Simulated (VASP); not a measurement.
The cell holds one Si (diamond) (110) slab, with vacuum along c, ions free to move until forces fall under 0.03 eV/Å, no reconstruction beyond this cell, dipole correction on. The two outermost atoms of each face stay level, as in the ideal cut; a buckled surface, with one atom up and one down, was not tried.

```
Si
1.0
    5.43978     0.00000     0.00000
    0.00000     3.84651     0.00000
    0.00000     0.00000    26.56378
Si
12
Cartesian
  0.77439   0.00000  17.86745
  1.94550   1.92325  17.86745
  3.44089   1.92325  16.14223
  4.71879   0.00000  16.14223
  0.68739   0.00000  14.24276
  2.03250   1.92325  14.24276
  3.40728   1.92325  12.32102
  4.75239   0.00000  12.32102
  0.72099   3.84651  10.42155
  1.99890   1.92325  10.42155
  3.49428   1.92325   8.69632
  4.66539   0.00000   8.69632
```

Level of theory: r2SCAN meta-GGA, VASP's PBE PAW potentials (set 64) (plane waves; VASP 6.6.1). Run with 400 eV cut-off, 5×7×1 Γ-centred mesh, first-order Methfessel-Paxton smearing of 0.10 eV, potentials Si.

Slab and bulk use different k-meshes, so the surface energy is good to a few per cent at best.

Q: Predict its surface energy, work function, band gap (on the k-mesh).

A: 
* **surface energy**: 1.95 J/m²
* **work function**: 4.90 eV
* **band gap (on the k-mesh)**: none (metal, semimetal or under 0.01 eV) for this unbuckled surface; buckling can lower the energy and open a gap

The cell is a thin slab with vacuum, built from Si (diamond): (110) face.
